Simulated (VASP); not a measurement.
These are PBE GGA, VASP's PBE PAW potentials (set 64) (plane waves; VASP) values and carry that method's errors.

Input for VASP

POSCAR:
```
CuGa32As32
1.0
 11.5222104212   0.0000000000   0.0000000000
  0.0000000000  11.5222104212   0.0000000000
  0.0000000000   0.0000000000  11.5222104212
Ga As Cu
32 32 1
Cart
  5.7611052106   0.0000000000   0.0000000000
  8.6416578159   2.8805526053   0.0000000000
  8.6416578159   0.0000000000   2.8805526053
  0.0000000000   0.0000000000   0.0000000000
  2.8805526053   2.8805526053   0.0000000000
  5.7611052106   5.7611052106   0.0000000000
  8.6416578159   8.6416578159   0.0000000000
  2.8805526053   0.0000000000   2.8805526053
  5.7363324582   2.8366414614   2.9241065607
  8.6416578159   5.7611052106   2.8805526053
  5.7611052106   0.0000000000   5.7611052106
  8.6416578159   2.8805526053   5.7611052106
  8.6416578159   0.0000000000   8.6416578159
  0.0000000000   5.7611052106   0.0000000000
  2.8805526053   8.6416578159   0.0000000000
  0.0000000000   2.8805526053   2.8805526053
  2.8488665266   5.7839767983   2.8925357041
  5.7611052106   8.6416578159   2.8805526053
  0.0000000000   0.0000000000   5.7611052106
  2.9210416527   2.8724179247   5.7664169496
  5.7556897717   5.7330140616   5.8004305148
  8.6416578159   8.6416578159   5.7611052106
  2.8805526053   0.0000000000   8.6416578159
  5.7611052106   2.8805526053   8.6416578159
  8.6416578159   5.7611052106   8.6416578159
  0.0000000000   8.6416578159   2.8805526053
  0.0000000000   5.7611052106   5.7611052106
  2.8805526053   8.6416578159   5.7611052106
  0.0000000000   2.8805526053   8.6416578159
  2.8805526053   5.7611052106   8.6416578159
  5.7611052106   8.6416578159   8.6416578159
  0.0000000000   8.6416578159   8.6416578159
  7.2013815133   1.4402763027   1.4402763027
 10.0819341186   4.3208289080   1.4402763027
 10.0819341186   1.4402763027   4.3208289080
  1.4402763027   1.4402763027   1.4402763027
  4.3093758308   4.3040525696   1.4416244013
  7.2013815133   7.2013815133   1.4402763027
 10.0819341186  10.0819341186   1.4402763027
  4.2775860522   1.3925513071   4.2853865887
  7.2061401862   4.3684732480   4.3613409998
 10.0819341186   7.2013815133   4.3208289080
  7.2013815133   1.4402763027   7.2013815133
 10.0819341186   4.3208289080   7.2013815133
 10.0819341186   1.4402763027  10.0819341186
  1.4402763027   7.2013815133   1.4402763027
  4.3208289080  10.0819341186   1.4402763027
  1.4522709237   4.2969087991   4.3386537675
  4.3316136969   7.2208425267   4.3249423371
  7.2013815133  10.0819341186   4.3208289080
  1.4402763027   1.4402763027   7.2013815133
  4.3332037619   4.3685884701   7.2182615515
  7.2013815133   7.2013815133   7.2013815133
 10.0819341186  10.0819341186   7.2013815133
  4.3208289080   1.4402763027  10.0819341186
  7.2013815133   4.3208289080  10.0819341186
 10.0819341186   7.2013815133  10.0819341186
  1.4402763027  10.0819341186   4.3208289080
  1.4402763027   7.2013815133   7.2013815133
  4.3208289080  10.0819341186   7.2013815133
  1.4402763027   4.3208289080  10.0819341186
  4.3208289080   7.2013815133  10.0819341186
  7.2013815133  10.0819341186  10.0819341186
  1.4402763027  10.0819341186  10.0819341186
  4.3333189840   4.3490928901   4.3252880034
```

### KPOINTS
```
kpoints
0
Gamma
 1 1 1
```

### INCAR
```
SYSTEM = CuGa32As32
PREC = Normal
ENCUT = 400
EDIFF = 1E-5
NELM = 100
ALGO = Fast
LREAL = Auto
LASPH = .TRUE.
ISMEAR = 0
SIGMA = 0.05
GGA = PE
LMAXMIX = 4
LWAVE = .TRUE.
LCHARG = .FALSE.
NELMIN = 4
ISYM = 0
NELECT = 268.0
IBRION = 2
ISIF = 2
NSW = 60
EDIFFG = -0.03
```

POTCAR, in this order: Ga As Cu (PBE.64 set). Program: vasp_gam.

What VASP printed:

### OSZICAR
```
...
RMM:   7    -0.258556121695E+03    0.24016E+01   -0.21841E+01   408   0.144E+01    0.839E+00
RMM:   8    -0.258718031155E+03   -0.16191E+00   -0.53789E+00   387   0.353E+00    0.232E+00
RMM:   9    -0.258604108006E+03    0.11392E+00   -0.11483E+00   347   0.283E+00    0.995E-01
RMM:  10    -0.258594723734E+03    0.93843E-02   -0.21605E-01   386   0.192E+00    0.394E-01
RMM:  11    -0.258597397785E+03   -0.26741E-02   -0.63929E-02   382   0.381E-01    0.256E-01
RMM:  12    -0.258600143472E+03   -0.27457E-02   -0.16232E-02   382   0.242E-01    0.113E-01
RMM:  13    -0.258600786336E+03   -0.64286E-03   -0.47997E-03   428   0.143E-01    0.695E-02
RMM:  14    -0.258600570631E+03    0.21570E-03   -0.18046E-03   360   0.653E-02    0.134E-02
RMM:  15    -0.258600635328E+03   -0.64697E-04   -0.52104E-04   396   0.360E-02    0.186E-02
RMM:  16    -0.258600624631E+03    0.10697E-04   -0.52720E-05   255   0.202E-02    0.111E-02
RMM:  17    -0.258600627278E+03   -0.26476E-05   -0.85368E-05   324   0.164E-02
   1 F= -.25860063E+03 E0= -.25860063E+03  d E =-.258601E+03
       N       E                     dE             d eps       ncg     rms          rms(c)
DAV:   1    -0.258733254036E+03   -0.13263E+00   -0.31980E+00   380   0.340E+00    0.699E-01
RMM:   2    -0.258752174289E+03   -0.18920E-01   -0.24325E-01   387   0.110E+00    0.255E-01
RMM:   3    -0.258755284744E+03   -0.31105E-02   -0.47601E-02   424   0.599E-01    0.202E-01
RMM:   4    -0.258755499627E+03   -0.21488E-03   -0.99157E-03   417   0.249E-01    0.116E-01
RMM:   5    -0.258755523426E+03   -0.23798E-04   -0.32839E-03   356   0.893E-02    0.357E-02
RMM:   6    -0.258755585686E+03   -0.62260E-04   -0.64897E-04   411   0.493E-02    0.220E-02
RMM:   7    -0.258755586124E+03   -0.43755E-06   -0.14465E-04   319   0.282E-02    0.868E-03
RMM:   8    -0.258755585996E+03    0.12748E-06   -0.21369E-05   214   0.152E-02
   2 F= -.25875559E+03 E0= -.25875559E+03  d E =-.154959E+00
       N       E                     dE             d eps       ncg     rms          rms(c)
DAV:   1    -0.258769471681E+03   -0.13886E-01   -0.68472E-01   372   0.158E+00    0.324E-01
RMM:   2    -0.258773307628E+03   -0.38359E-02   -0.50300E-02   385   0.517E-01    0.120E-01
RMM:   3    -0.258774010795E+03   -0.70317E-03   -0.10667E-02   417   0.295E-01    0.924E-02
RMM:   4    -0.258774062660E+03   -0.51865E-04   -0.22973E-03   402   0.123E-01    0.497E-02
RMM:   5    -0.258774068591E+03   -0.59316E-05   -0.71895E-04   349   0.446E-02    0.162E-02
RMM:   6    -0.258774082591E+03   -0.13999E-04   -0.14590E-04   311   0.248E-02    0.100E-02
RMM:   7    -0.258774082113E+03    0.47718E-06   -0.21219E-05   212   0.164E-02
   3 F= -.25877408E+03 E0= -.25877408E+03  d E =-.173455E+00
       N       E                     dE             d eps       ncg     rms          rms(c)
DAV:   1    -0.258798463834E+03   -0.24381E-01   -0.75225E-01   348   0.157E+00    0.293E-01
RMM:   2    -0.258802092317E+03   -0.36285E-02   -0.46427E-02   370   0.488E-01    0.112E-01
RMM:   3    -0.258803111929E+03   -0.10196E-02   -0.12508E-02   426   0.297E-01    0.836E-02
RMM:   4    -0.258803159660E+03   -0.47731E-04   -0.18774E-03   399   0.110E-01    0.549E-02
RMM:   5    -0.258803113831E+03    0.45829E-04   -0.67191E-04   353   0.463E-02    0.142E-02
RMM:   6    -0.258803124752E+03   -0.10921E-04   -0.11111E-04   318   0.230E-02    0.112E-02
RMM:   7    -0.258803120481E+03    0.42710E-05   -0.40327E-05   247   0.168E-02
   4 F= -.25880312E+03 E0= -.25880312E+03  d E =-.290384E-01
       N       E                     dE             d eps       ncg     rms          rms(c)
DAV:   1    -0.258809890061E+03   -0.67653E-02   -0.65927E-01   348   0.147E+00    0.273E-01
RMM:   2    -0.258813065226E+03   -0.31752E-02   -0.40475E-02   373   0.457E-01    0.104E-01
RMM:   3    -0.258813929279E+03   -0.86405E-03   -0.10661E-02   423   0.272E-01    0.771E-02
RMM:   4    -0.258813971710E+03   -0.42431E-04   -0.15997E-03   394   0.103E-01    0.508E-02
RMM:   5    -0.258813933700E+03    0.38010E-04   -0.56358E-04   353   0.455E-02    0.132E-02
RMM:   6    -0.258813943522E+03   -0.98221E-05   -0.96776E-05   304   0.227E-02
   5 F= -.25881394E+03 E0= -.25881394E+03  d E =-.398614E-01
       N       E                     dE             d eps       ncg     rms          rms(c)
DAV:   1    -0.258814057213E+03   -0.12351E-03   -0.36777E-02   396   0.349E-01    0.655E-02
RMM:   2    -0.258814261008E+03   -0.20379E-03   -0.24878E-03   387   0.111E-01    0.238E-02
RMM:   3    -0.258814305937E+03   -0.44929E-04   -0.53557E-04   383   0.565E-02    0.180E-02
RMM:   4    -0.258814307575E+03   -0.16378E-05   -0.75344E-05   264   0.301E-02
   6 F= -.25881431E+03 E0= -.25881431E+03  d E =-.402255E-01
       N       E                     dE             d eps       ncg     rms          rms(c)
DAV:   1    -0.258821320855E+03   -0.70149E-02   -0.23794E-01   348   0.919E-01    0.178E-01
RMM:   2    -0.258822394940E+03   -0.10741E-02   -0.14779E-02   371   0.295E-01    0.676E-02
RMM:   3    -0.258822673617E+03   -0.27868E-03   -0.38798E-03   432   0.176E-01    0.517E-02
RMM:   4    -0.258822688967E+03   -0.15350E-04   -0.67812E-04   366   0.659E-02    0.308E-02
RMM:   5    -0.258822683411E+03    0.55562E-05   -0.20575E-04   343   0.285E-02    0.987E-03
RMM:   6    -0.258822686879E+03   -0.34682E-05   -0.36234E-05   232   0.179E-02
   7 F= -.25882269E+03 E0= -.25882269E+03  d E =-.837930E-02
       N       E                     dE             d eps       ncg     rms          rms(c)
DAV:   1    -0.258823758209E+03   -0.10748E-02   -0.11742E-01   364   0.651E-01    0.126E-01
RMM:   2    -0.258824319251E+03   -0.56104E-03   -0.75817E-03   375   0.214E-01    0.482E-02
RMM:   3    -0.258824463701E+03   -0.14445E-03   -0.19971E-03   426   0.126E-01    0.367E-02
RMM:   4    -0.258824476804E+03   -0.13103E-04   -0.39864E-04   343   0.483E-02    0.224E-02
RMM:   5    -0.258824473261E+03    0.35425E-05   -0.11092E-04   303   0.220E-02    0.731E-03
RMM:   6    -0.258824475084E+03   -0.18232E-05   -0.19177E-05   209   0.134E-02
   8 F= -.25882448E+03 E0= -.25882448E+03  d E =-.101675E-01
       N       E                     dE             d eps       ncg     rms          rms(c)
DAV:   1    -0.258826486933E+03   -0.20137E-02   -0.13502E-01   348   0.688E-01    0.110E-01
RMM:   2    -0.258827044042E+03   -0.55711E-03   -0.69624E-03   393   0.199E-01    0.422E-02
RMM:   3    -0.258827187282E+03   -0.14324E-03   -0.17408E-03   416   0.105E-01    0.320E-02
RMM:   4    -0.258827194378E+03   -0.70952E-05   -0.23907E-04   309   0.440E-02    0.217E-02
RMM:   5    -0.258827191530E+03    0.28480E-05   -0.10407E-04   305   0.228E-02    0.583E-03
RMM:   6    -0.258827192951E+03   -0.14212E-05   -0.15335E-05   206   0.146E-02
   9 F= -.25882719E+03 E0= -.25882719E+03  d E =-.271787E-02
       N       E                     dE             d eps       ncg     rms          rms(c)
DAV:   1    -0.258827440546E+03   -0.24902E-03   -0.50185E-02   372   0.420E-01    0.665E-02
RMM:   2    -0.258827655982E+03   -0.21544E-03   -0.26524E-03   390   0.122E-01    0.253E-02
RMM:   3    -0.258827708583E+03   -0.52601E-04   -0.62461E-04   396   0.631E-02    0.191E-02
RMM:   4    -0.258827711760E+03   -0.31770E-05   -0.89595E-05   260   0.298E-02
  10 F= -.25882771E+03 E0= -.25882771E+03  d E =-.323668E-02
       N       E                     dE             d eps       ncg     rms          rms(c)
DAV:   1    -0.258828274701E+03   -0.56612E-03   -0.72890E-02   348   0.506E-01    0.844E-02
RMM:   2    -0.258828638057E+03   -0.36336E-03   -0.43450E-03   396   0.148E-01    0.275E-02
RMM:   3    -0.258828717648E+03   -0.79590E-04   -0.84310E-04   408   0.580E-02    0.189E-02
RMM:   4    -0.258828719028E+03   -0.13800E-05   -0.88459E-05   266   0.309E-02
  11 F= -.25882872E+03 E0= -.25882872E+03  d E =-.100727E-02
```

**OUTCAR**
```
------------------------ aborting loop because EDIFF is reached ----------------------------------------
  FORCE on cell =-STRESS in cart. coord.  units (eV):
  Direction    XX          YY          ZZ          XY          YZ          ZX
  --------------------------------------------------------------------------------------
  Total       25.9343240     26.0686402     25.9503458     -0.0153812     -0.0006224      0.1806634
  in kB       27.1630234     27.3037032     27.1798043     -0.0161099     -0.0006518      0.1892227
  external PRESSURE =      27.2155103 kB  Pullay stress =       0.0000000 kB
  volume of cell :     1529.70
      direct lattice vectors                 reciprocal lattice vectors
    11.522210421  0.000000000  0.000000000     0.086788903  0.000000000  0.000000000
     0.000000000 11.522210421  0.000000000     0.000000000  0.086788903  0.000000000
     0.000000000  0.000000000 11.522210421     0.000000000  0.000000000  0.086788903
  FREE ENERGIE OF THE ION-ELECTRON SYSTEM (eV)
  ---------------------------------------------------
  free  energy   TOTEN  =      -258.8287190278 eV

  energy  without entropy=     -258.8287190278  energy(sigma->0) =     -258.82871903

 reached required accuracy - stopping structural energy minimisation
```
(Selected blocks of OUTCAR.)

File CONTCAR:
```
CuGa32As32
   1.00000000000000
    11.5222104212000005    0.0000000000000000    0.0000000000000000
     0.0000000000000000   11.5222104212000005    0.0000000000000000
     0.0000000000000000    0.0000000000000000   11.5222104212000005
  Ga              As              Cu
    32    32     1
Direct
     0.4985231295891986    0.9990355896529410    0.9991153310134252
     0.7512671828698982    0.2515366620957508    0.9992102851097936
     0.7511379303749762    0.9989628350160995    0.2514966302845452
     0.9992301295137228    0.9995331861746732    0.9993172026764187
     0.2488911651057777    0.2488788365401180    0.0000637759722271
     0.5009933749362615    0.5007826920558853    0.0004624101324025
     0.7503309125836870    0.7504273242211591    0.9995690838797037
     0.2484203428035706    0.9989276915522176    0.2487133797871737
     0.5032324677881796    0.2451955219366114    0.2473099698148541
     0.7498203036522132    0.5009082430073836    0.2490902789547459
     0.5011420509766240    0.9988476584241982    0.5013411371571205
     0.7500543395025814    0.2489217745275903    0.5013017936019039
     0.7502737793950670    0.9996123454636954    0.7503820349299621
     0.9985162395145510    0.4983609989080983    0.9990805103590731
     0.2516612984591274    0.7511490693084328    0.9986487224982755
     0.9998307299901052    0.2487951424736946    0.2491640750562184
     0.2451316991774858    0.5043918828281131    0.2455389043340479
     0.5011928772354052    0.7500655698519264    0.2489650676805759
     0.9988975286808952    0.9991871378597909    0.4986961882859378
     0.2473549404080200    0.2459703762319297    0.5035197198002712
     0.5043983300307774    0.5043922001190583    0.5053269881610626
     0.7515571293682402    0.7511887119160529    0.4986304648379951
     0.2513421037676249    0.9989095905014687    0.7514232966373436
     0.5013582490699723    0.2487883680241085    0.7507603699362798
     0.7512891109359831    0.4985234438534138    0.7516041881771849
     0.9982716420796823    0.7510711344963722    0.2516604232602025
     0.9998367806749767    0.5007848329189912    0.5012684911669770
     0.2487534963691016    0.7501952960295112    0.5013372358875592
     0.9988991251731307    0.2514699087701158    0.7513642273958886
     0.2486258303292669    0.5010862148979173    0.7506145406147673
     0.4985930292392413    0.7511986069742418    0.7517599671573066
     0.9994094149297689    0.7506200543328705    0.7504748553915659
     0.6271962638945434    0.1229333555015971    0.1230389034186516
     0.8749591212143586    0.3749659438761636    0.1257172846223801
     0.8748810640602241    0.1254404755884796    0.3751178940266701
     0.1243110862986113    0.1242905101198425    0.1244672388699957
     0.3748230983102767    0.3748168721064099    0.1247504259713743
     0.6255449607040180    0.6254814842985535    0.1245169093510091
     0.8748108115235105    0.8750339770319538    0.1249284604347024
     0.3748712882715484    0.1226572782861871    0.3751468238046558
     0.6254400329010795    0.3750641414279715    0.3755161712144744
     0.8749215490414971    0.6242437057115645    0.3751022362085298
     0.6253442391561990    0.1243272917885170    0.6255366823351191
     0.8749488702601320    0.3749087302965500    0.6248251950416392
     0.8747968378992519    0.1249328141255725    0.8749741673716768
     0.1220884862397680    0.6278495957625734    0.1223683580614128
     0.3750600848563683    0.8748003031546761    0.1253346671090471
     0.1243764781303654    0.3748980205283662    0.3750881456485038
     0.3749785716526434    0.6256633619133126    0.3752052408535597
     0.6248636485123731    0.8747873680396034    0.3749909675189917
     0.1230711498103156    0.1230566544356387    0.6272100874194652
     0.3752993278796360    0.3750768192632141    0.6265221119487069
     0.6280142608824301    0.6280143513946196    0.6280999273724062
     0.8750932926290124    0.8752195485475965    0.6251775103012114
     0.3749845972282978    0.1253422007945137    0.8752289830137081
     0.6247050404807661    0.3749836865794811    0.8754366101510077
     0.8750596481504634    0.6251531323208990    0.8751589102631061
     0.1249873359496948    0.8747601567234903    0.3751377181667956
     0.1243131042043411    0.6254938125572752    0.6256856480601474
     0.3749116696203855    0.8747730332384612    0.6250654886881987
     0.1252140457511675    0.3749959690917132    0.8753519154659890
     0.3750693578095828    0.6243327593984790    0.8752735627374809
     0.6251254787512844    0.8752019169608853    0.8752540030756866
     0.1248644434634471    0.8749892541742085    0.8750269725505085
     0.3757790899373016    0.3785705739971978    0.3745402289703953
```

The cell is charged, with a uniform compensating background. The supercell is sampled at Γ alone, which is coarse: total energies, pressure and levels can be off, energies of defects by several tenths of an eV.

The cell is a supercell with a defect, built from GaAs (zinc blende): Cu_i, charge -1. The highest filled level is the host's conduction-band edge, which holds two electrons, so this is closer to a positive copper interstitial with free electrons than to a true localised -1 state. The run is not spin-polarised, so no state with unpaired spins was tried.
